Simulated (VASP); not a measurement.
Method: PBE GGA, VASP's PBE PAW potentials (set 64) (plane waves; VASP 6.6.1).

The input files of a VASP run:

POSCAR:
```
SiSe2
1.0
 -3.3516200000   4.7426150000   2.9469800000
  3.3516200000  -4.7426150000   2.9469800000
  3.3516200000   4.7426150000  -2.9469800000
Si Se
2 4
direct
  0.7500000000   0.7500000000   0.0000000000
  0.2500000000   0.2500000000   0.0000000000
  0.3736400000   0.6892700000   0.0629100000
  0.6263600000   0.3107300000   0.9370900000
  0.1263600000   0.1892700000   0.3156300000
  0.8736400000   0.8107300000   0.6843700000
```

INCAR:
```
SYSTEM = SiSe2
PREC = Accurate
ENCUT = 300
EDIFF = 1E-6
NELM = 100
ALGO = Normal
LREAL = .FALSE.
LASPH = .TRUE.
ISMEAR = -1
SIGMA = 0.02
GGA = PE
LMAXMIX = 4
LWAVE = .FALSE.
LCHARG = .FALSE.
ISIF = 2
```

KPOINTS:
```
Automatic mesh
0
Gamma
6 6 6
0 0 0
```

POTCAR, in this order: Si Se (PBE.64 set). Program: vasp_std.

The resulting files:

### OUTCAR
```
 ion  position               nearest neighbor table
   1  0.750  0.750  0.000-   5 2.28   4 2.28   6 2.28   3 2.28   2 2.95   2 2.95
   2  0.250  0.250  0.000-   6 2.28   5 2.28   3 2.28   4 2.28   1 2.95   1 2.95
   3  0.374  0.689  0.063-   2 2.28   1 2.28
   4  0.626  0.311  0.937-   1 2.28   2 2.28
   5  0.126  0.189  0.316-   1 2.28   2 2.28
   6  0.874  0.811  0.684-   2 2.28   1 2.28
  LATTYP: Found a body centered orthorhombic cell.
 ALAT       =     5.8939600000
 B/A-ratio  =     1.1373066665
 C/A-ratio  =     1.6093136024
 Subroutine PRICEL returns:
 Original cell was already a primitive cell.
 Subroutine GETGRP returns: Found  8 space group operations
The static configuration has the point symmetry C_2h.
 The point group associated with its full space group is D_2h.
The dynamic configuration has the point symmetry C_2h.
 Subroutine INISYM returns: Found  8 space group operations
 Subroutine IBZKPT returns following result:
 Found     46 irreducible k-points:

 Following reciprocal coordinates:
            Coordinates               Weight
  0.000000  0.000000  0.000000      1.000000
  0.166667  0.000000  0.000000      4.000000
...
```

OSZICAR:
```
       N       E                     dE             d eps       ncg     rms          rms(c)
DAV:   1     0.131429489884E+03    0.13143E+03   -0.91589E+03  1840   0.837E+02
DAV:   2    -0.171179320133E+02   -0.14855E+03   -0.14303E+03  2644   0.176E+02
DAV:   3    -0.277750499066E+02   -0.10657E+02   -0.10572E+02  2236   0.542E+01
DAV:   4    -0.279887625480E+02   -0.21371E+00   -0.21295E+00  2400   0.830E+00
DAV:   5    -0.279940309434E+02   -0.52684E-02   -0.52665E-02  2268   0.122E+00    0.987E+00
DAV:   6    -0.276026558337E+02    0.39138E+00   -0.49611E-01  2192   0.327E+00    0.573E+00
DAV:   7    -0.275074972345E+02    0.95159E-01   -0.50123E-01  2028   0.337E+00    0.900E-01
DAV:   8    -0.275087635434E+02   -0.12663E-02   -0.40105E-02  2168   0.109E+00    0.340E-01
DAV:   9    -0.275092976814E+02   -0.53414E-03   -0.14422E-03  2316   0.233E-01    0.150E-01
DAV:  10    -0.275094109171E+02   -0.11324E-03   -0.20835E-04  2180   0.804E-02    0.598E-02
DAV:  11    -0.275094745004E+02   -0.63583E-04   -0.83551E-05  2092   0.574E-02    0.192E-02
DAV:  12    -0.275094790991E+02   -0.45987E-05   -0.93042E-06  2328   0.165E-02    0.114E-02
DAV:  13    -0.275094791952E+02   -0.96134E-07   -0.19075E-06  1376   0.792E-03
   1 F= -.27509479E+02 E0= -.27509479E+02  d E =-.236357E-10
```

### OUTCAR
```
------------------------ aborting loop because EDIFF is reached ----------------------------------------
  FORCE on cell =-STRESS in cart. coord.  units (eV):
  Direction    XX          YY          ZZ          XY          YZ          ZX
  --------------------------------------------------------------------------------------
  Total        1.6977018      1.7764810      2.0277673     -0.0000000      0.0000000      0.0000000
  in kB       14.5165082     15.1901245     17.3387937     -0.0000000      0.0000000      0.0000000
  external PRESSURE =      15.6818088 kB  Pullay stress =       0.0000000 kB
  volume of cell :      187.37
      direct lattice vectors                 reciprocal lattice vectors
    -3.351620000  4.742615000  2.946980000     0.000000000  0.105427069  0.169665217
     3.351620000 -4.742615000  2.946980000     0.149181590  0.000000000  0.169665217
     3.351620000  4.742615000 -2.946980000     0.149181590  0.105427069  0.000000000
  FREE ENERGIE OF THE ION-ELECTRON SYSTEM (eV)
  ---------------------------------------------------
  free  energy   TOTEN  =       -27.5094791952 eV

  energy  without entropy=      -27.5094791952  energy(sigma->0) =      -27.50947920
```
(Selected blocks of OUTCAR.)

### OUTCAR
```
 val. band max:        1.0503071036   @ k =   0.5000   0.5000   0.5000

 cond. band min:       3.0102199181   @ k =   0.5000   0.5000   0.5000


 Fermi energy:         1.4597737295

 k-point     1 :       0.0000    0.0000    0.0000
  band No.  band energies     occupation
      1     -13.2791      2.00000
      2     -11.5650      2.00000
      3     -11.1800      2.00000
      4     -11.0192      2.00000
      5      -6.5189      2.00000
      6      -5.1964      2.00000
      7      -3.8546      2.00000
      8      -2.7511      2.00000
      9      -2.6989      2.00000
     10      -1.8989      2.00000
     11      -1.7635      2.00000
     12      -0.3761      2.00000
     13      -0.3616      2.00000
     14       0.2698      2.00000
     15       0.5140      2.00000
     16       0.6393      2.00000
     17       4.0039      0.00000
     18       4.3081      0.00000
     19       4.5274      0.00000
     20       6.1049      0.00000

 k-point     2 :       0.1667    0.0000    0.0000
  band No.  band energies     occupation
      1     -13.1860      2.00000
      2     -11.7097      2.00000
      3     -11.1921      2.00000
      4     -11.0529      2.00000
      5      -6.3771      2.00000
      6      -5.1694      2.00000
      7      -3.6342      2.00000
      8      -2.9476      2.00000
      9      -2.9270      2.00000
     10      -1.5478      2.00000
     11      -1.3218      2.00000
     12      -0.8955      2.00000
     13      -0.3177      2.00000
     14       0.2071      2.00000
     15       0.3681      2.00000
     16       0.5111      2.00000
     17       4.2225      0.00000
     18       4.4986      0.00000
     19       4.5373      0.00000
     20       5.8411      0.00000

 k-point     3 :       0.3333    0.0000   -0.0000
  band No.  band energies     occupation
      1     -12.9193      2.00000
      2     -12.0754      2.00000
      3     -11.2089      2.00000
      4     -11.1274      2.00000
      5      -5.9796      2.00000
...
```

The structure comes from a computed database's SiSe2 entry; how it stands against other phases isn't given here. The cell was not relaxed at this level. The run is one of a series of settings (KPOINTS 6×6×6 Γ-centred mesh against the base run), some of them coarse on purpose.
